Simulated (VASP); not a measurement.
# CsMoO3 (Pm-3m) in VASP: single point with PBEsol

Aim: the single point of CsMoO3 with PBEsol.

Program: VASP 6.6.1. These are calculated values, not measurements. Logs are shortened: lines on timing, memory, paths and dates and some standing lists are left out, and cuts for length are marked.

### Step 1. The cell of the first run

The structure is cubic, space group Pm-3m (No. 221). The conventional cell has a = 4.025 Å, b = 4.025 Å, c = 4.025 Å, α = 90.00°, β = 90.00°, γ = 90.00°. Within 3.7 Å of Cs (site symmetry m-3m) lie 12 O at 2.85 Å and 8 Mo at 3.49 Å. Mo (site symmetry m-3m) has 6 O at 2.01 Å within 2.7 Å. Within 2.7 Å of O (site symmetry 4/mmm) lie 2 Mo at 2.01 Å.

### Step 2. Single point, PBEsol, collinear spin

File INCAR:

```
SYSTEM = CsMoO3
ALGO = Normal
EDIFF = 1E-6
ENCUT = 520
GGA = PS
ISIF = 2
ISMEAR = -1
ISPIN = 2
LASPH = .TRUE.
LCHARG = .FALSE.
LMAXMIX = 4
LORBIT = 11
LREAL = .FALSE.
LWAVE = .FALSE.
MAGMOM = 0 1 0 0 0
NBANDS = 32
NELM = 150
PREC = Accurate
SIGMA = 0.05
```

File KPOINTS:

```
k-points
0
G
  6 6 6
  0 0 0
```

File POSCAR:

```
CsMoO3
1.0
    4.0245288704      0.0000000000      0.0000000000
    0.0000000000      4.0245288704      0.0000000000
    0.0000000000      0.0000000000      4.0245288704
Cs Mo O
1 1 3
Direct
    0.0000000000      0.0000000000      0.0000000000
    0.5000000000      0.5000000000      0.5000000000
    0.5000000000      0.5000000000      0.0000000000
    0.0000000000      0.5000000000      0.5000000000
    0.5000000000      0.0000000000      0.5000000000
```

Potentials or basis: VASP PAW PBE potentials, release 64 (Cs_sv, Mo_sv, O).

Started as:

```bash
> cat potpaw_PBE.64/Cs_sv/POTCAR potpaw_PBE.64/Mo_sv/POTCAR potpaw_PBE.64/O/POTCAR > POTCAR
> mpirun -np 1 vasp_std > vasp.out
```

OUTCAR:

```text
SYSTEM = CsMoO3
   EDIFF = 1E-6
   ENCUT = 520
   GGA = PS
   ISIF = 2
   ISMEAR = -1
   ISPIN = 2
   LASPH = .TRUE.
   LORBIT = 11
   LREAL = .FALSE.
   NELM = 150
   PREC = Accurate

 ion  position               nearest neighbor table
   1  0.000  0.000  0.000-
   2  0.500  0.500  0.500-   3 2.01   4 2.01   5 2.01   3 2.01   5 2.01   4 2.01
   3  0.500  0.500  0.000-   2 2.01   2 2.01
   4  0.000  0.500  0.500-   2 2.01   2 2.01
   5  0.500  0.000  0.500-   2 2.01   2 2.01

  LATTYP: Found a simple cubic cell.
 ALAT       =     4.0245288704

  Lattice vectors:

 A1 = (   4.0245288704,   0.0000000000,   0.0000000000)
 A2 = (   0.0000000000,   4.0245288704,   0.0000000000)
 A3 = (   0.0000000000,   0.0000000000,   4.0245288704)

Analysis of symmetry for initial positions (statically):
=====================================================================
 Subroutine PRICEL returns:
 Original cell was already a primitive cell.

 Routine SETGRP: Setting up the symmetry group for a
 simple cubic supercell.

 Subroutine GETGRP returns: Found 48 space group operations
 (whereof 48 operations were pure point group operations)
 out of a pool of 48 trial point group operations.

The static configuration has the point symmetry O_h .

Analysis of symmetry for dynamics (positions and initial velocities):
=====================================================================
 Subroutine PRICEL returns:
 Original cell was already a primitive cell.

 Routine SETGRP: Setting up the symmetry group for a
 simple cubic supercell.

 Subroutine GETGRP returns: Found 48 space group operations
 (whereof 48 operations were pure point group operations)
 out of a pool of 48 trial point group operations.

The dynamic configuration has the point symmetry O_h .

Analysis of structural, dynamic, and magnetic symmetry:
=====================================================================
 Subroutine PRICEL returns:
 Original cell was already a primitive cell.

 Routine SETGRP: Setting up the symmetry group for a
 simple cubic supercell.

 Subroutine GETGRP returns: Found 48 space group operations
 (whereof 48 operations were pure point group operations)
 out of a pool of 48 trial point group operations.

The overall configuration has the point symmetry O_h .

 Subroutine INISYM returns: Found 48 space group operations
 (whereof 48 operations are pure point group operations),
 and found     1 'primitive' translations

----------------------------------------------------------------------------------------

                                     Primitive cell

  volume of cell :      65.1846

  direct lattice vectors                    reciprocal lattice vectors
     4.024528870  0.000000000  0.000000000     0.248476289  0.000000000  0.000000000
     0.000000000  4.024528870  0.000000000     0.000000000  0.248476289  0.000000000
     0.000000000  0.000000000  4.024528870     0.000000000  0.000000000  0.248476289

  length of vectors
     4.024528870  4.024528870  4.024528870     0.248476289  0.248476289  0.248476289

  position of ions in fractional coordinates (direct lattice)
     0.000000000  0.000000000  0.000000000
     0.500000000  0.500000000  0.500000000
     0.500000000  0.500000000  0.000000000
     0.000000000  0.500000000  0.500000000
     0.500000000  0.000000000  0.500000000

  ion indices of the primitive-cell ions
   primitive index   ion index
                 1           1
                 2           2
                 3           3
                 4           4
                 5           5

----------------------------------------------------------------------------------------

 KPOINTS: k-points

Automatic generation of k-mesh.
 Grid dimensions read from file:
 generate k-points for:    6    6    6

 Generating k-lattice:

  Cartesian coordinates                     Fractional coordinates (reciprocal lattice)
     0.041412715  0.000000000  0.000000000     0.166666667  0.000000000  0.000000000
     0.000000000  0.041412715  0.000000000     0.000000000  0.166666667  0.000000000
     0.000000000  0.000000000  0.041412715     0.000000000  0.000000000  0.166666667

  Length of vectors
     0.041412715  0.041412715  0.041412715

  Shift w.r.t. Gamma in fractional coordinates (k-lattice)
     0.000000000  0.000000000  0.000000000

 Subroutine IBZKPT returns following result:
 ===========================================

 Found     20 irreducible k-points:

 Following reciprocal coordinates:
            Coordinates               Weight
  0.000000  0.000000  0.000000      1.000000
  0.166667  0.000000  0.000000      6.000000
  0.333333  0.000000  0.000000      6.000000
  0.500000  0.000000  0.000000      3.000000
  0.166667  0.166667  0.000000     12.000000
  0.333333  0.166667  0.000000     24.000000
[... 12 lines left out ...]
  0.500000  0.500000  0.333333      6.000000
  0.500000  0.500000  0.500000      1.000000
   k-points           NKPTS =     20   k-points in BZ     NKDIM =     20   number of bands    NBANDS=     32
   number of dos      NEDOS =    301   number of ions     NIONS =      5
   total plane-waves  NPLWV =  27000
   dimension x,y,z NGX =    30 NGY =   30 NGZ =   30
   dimension x,y,z NGXF=    60 NGYF=   60 NGZF=   60
   ions per type =               1   1   3
   NGX,Y,Z   is equivalent  to a cutoff of  12.39, 12.39, 12.39 a.u.
   NGXF,Y,Z  is equivalent  to a cutoff of  24.78, 24.78, 24.78 a.u.
 SYSTEM =  CsMoO3
   PREC   = accura    normal or accurate (medium, high low for compatibility)
   ISTART =      0    job   : 0-new  1-cont  2-samecut
   ICHARG =      2    charge: 1-file 2-atom 10-const
   ISPIN  =      2    spin polarized calculation?
   LNONCOLLINEAR =      F non collinear calculations
   LSORBIT =      F    spin-orbit coupling
   LASPH  =      T    aspherical Exc in radial PAW
   ENCUT  =  520.0 eV  38.22 Ry    6.18 a.u.   7.48  7.48  7.48*2*pi/ulx,y,z
   NELM   =    150;   NELMIN=  2; NELMDL= -5     # of ELM steps
   EDIFF  = 0.1E-05   stopping-criterion for ELM
   LREAL  =      F    real-space projection
   EDIFFG = 0.1E-04   stopping-criterion for IOM
   NSW    =      0    number of steps for IOM
   IBRION =     -1    ionic relax: 0-MD 1-quasi-New 2-CG
   NFREE  =      0    steps in history (QN), initial steepest desc. (CG)
   ISIF   =      2    stress and relaxation
   ISYM   =      2    0-nonsym 1-usesym 2-fastsym
   POTIM  = 0.5000    time-step for ionic-motion
   TEBEG  =    0.0;   TEEND  =   0.0 temperature during run
   PSTRESS=    0.0 pullay stress
   NELECT =      41.0000    total number of electrons
   NUPDOWN=      -1.0000    fix difference up-down
   EMIN   =  10.00;   EMAX   =-10.00  energy-range for DOS
   EFERMI =   0.00;   METHOD = LEGACY
   ISMEAR =    -1;   SIGMA  =   0.05  broadening in eV -4-tet -1-fermi 0-gaus
   EFERMI_NEDOS =   21; number of points for ismear=-14 and -15
   IALGO  =     38    algorithm
   IMIX   =      4    mixing-type and parameters
     AMIX     =   0.40;   BMIX     =  1.00
     AMIX_MAG =   1.60;   BMIX_MAG =  1.00
  volume/ion in A,a.u.               =      13.04        87.98
  Fermi-wavevector in a.u.,A,eV,Ry     =   1.402666  2.650655 26.769097  1.967473
  Thomas-Fermi vector in A             =   2.525405
   LORBIT       =     11    0 simple, 1 ext, 2 COOP (PROOUT), +10 PAW based schemes
   GGA     = PS    functional components
   LHFCALC =     F    Hartree Fock is set to
   AEXX    =    0.0000 exact exchange contribution
   IVDW    =     0    specifies the selected vdW correction
   LEPSILON=     F    determine dielectric tensor
   LRPA    =     F    only Hartree local field effects (RPA)
 spin polarized calculation
  energy-cutoff  :      520.00
  volume of cell :       65.18
 maximum number of plane-waves:      1775
 NGX is ok and might be reduce to    30
   NGX = 15   NGY = 15   NGZ = 15

 number of electron      40.9999985 magnetization      -0.0016389

 number of electron      40.9999985 magnetization       0.0004936

 Free energy of the ion-electron system (eV)
  ---------------------------------------------------
  ext. energy  EPLUGINS =         0.00000000
  ---------------------------------------------------
  free energy    TOTEN  =       -37.65278706 eV

  energy without entropy =      -37.63989090  energy(sigma->0) =      -37.64633898

 E-fermi :   5.7438     XC(G=0): -11.8866

 val. band max:        5.7259373868   @ k =   0.1667   0.1667   0.0000
 cond. band min:       5.8332373927   @ k =   0.1667   0.1667   0.1667
 fundamental gap:      0.1073000059
 Fermi energy:         5.7438174816

 spin component 1

 k-point     1 :       0.0000    0.0000    0.0000
  band No.  band energies     occupation
      1     -56.8826      1.00000
      2     -30.9639      1.00000
      3     -30.9639      1.00000
      4     -30.9639      1.00000
      5     -14.9844      1.00000
      6     -12.6841      1.00000
[... 689 lines left out ...]
     31      18.2168      0.00000
     32      18.9254      0.00000
 Fermi energy:         5.7438174816

 spin component 2

 k-point     1 :       0.0000    0.0000    0.0000
  band No.  band energies     occupation
      1     -56.8823      1.00000
      2     -30.9636      1.00000
      3     -30.9636      1.00000
      4     -30.9636      1.00000
      5     -14.9844      1.00000
      6     -12.6841      1.00000
[... 689 lines left out ...]
     31      18.2170      0.00000
     32      18.9255      0.00000

------------------------ aborting loop because EDIFF is reached ----------------------------------------

  FORCE on cell =-STRESS in cart. coord.  units (eV):
  Direction    XX          YY          ZZ          XY          YZ          ZX
  --------------------------------------------------------------------------------------
  -------------------------------------------------------------------------------------
  Total        0.2413340      0.2413340      0.2413340      0.0000000     -0.0000000      0.0000000
  in kB        5.9317649      5.9317649      5.9317649      0.0000000     -0.0000000      0.0000000
  external PRESSURE =       5.9317649 kB  Pullay stress =       0.0000000 kB

 VOLUME and BASIS-vectors are now :
 -----------------------------------------------------------------------------
  energy-cutoff  :      520.00
  volume of cell :       65.18
      direct lattice vectors                 reciprocal lattice vectors
     4.024528870  0.000000000  0.000000000     0.248476289  0.000000000  0.000000000
     0.000000000  4.024528870  0.000000000     0.000000000  0.248476289  0.000000000
     0.000000000  0.000000000  4.024528870     0.000000000  0.000000000  0.248476289

 POSITION                                       TOTAL-FORCE (eV/Angst)
 -----------------------------------------------------------------------------------
      0.00000      0.00000      0.00000         0.000000      0.000000      0.000000
      2.01226      2.01226      2.01226         0.000000      0.000000      0.000000
      2.01226      2.01226      0.00000         0.000000      0.000000      0.000000
      0.00000      2.01226      2.01226         0.000000      0.000000      0.000000
      2.01226      0.00000      2.01226         0.000000      0.000000      0.000000
 -----------------------------------------------------------------------------------
    total drift:                                0.000000      0.000000     -0.000000

  FREE ENERGIE OF THE ION-ELECTRON SYSTEM (eV)
  ---------------------------------------------------
  free  energy   TOTEN  =       -37.6527870568 eV

  energy  without entropy=      -37.6398909041  energy(sigma->0) =      -37.64633898

 total charge

# of ion       s       p       d       tot
------------------------------------------
    1        1.858   4.740   0.115   6.713
    2        2.310   6.268   3.571  12.148
    3        1.566   3.418   0.000   4.983
    4        1.566   3.418   0.000   4.983
    5        1.566   3.418   0.000   4.983
--------------------------------------------------
tot          8.865  21.261   3.686  33.812

 magnetization (x)

# of ion       s       p       d       tot
------------------------------------------
    1       -0.000  -0.000   0.000  -0.000
    2        0.000   0.000   0.000   0.000
    3       -0.000  -0.000   0.000  -0.000
    4       -0.000  -0.000   0.000  -0.000
    5       -0.000  -0.000   0.000  -0.000
--------------------------------------------------
tot         -0.000  -0.000   0.000   0.000
```

Run time: 36 s. Hardware: 1 thread of Intel Xeon 6975P-C (Granite Rapids), shared host; peak memory 0.22 GiB.

Results:

| Quantity | Value |
| --- | --- |
| Free energy | -37.6528 eV |
| Pressure | 0.6 GPa |
| Net moment | 0.00 μB per cell |
| Valence electrons inside the program's atomic spheres | Cs 6.71; Mo 12.15; O 4.98 |

Caveat: the PAW data sets were made with another functional, which shifts forces and pressure a little; spin-orbit coupling is left out, which moves the levels of the heavy elements.
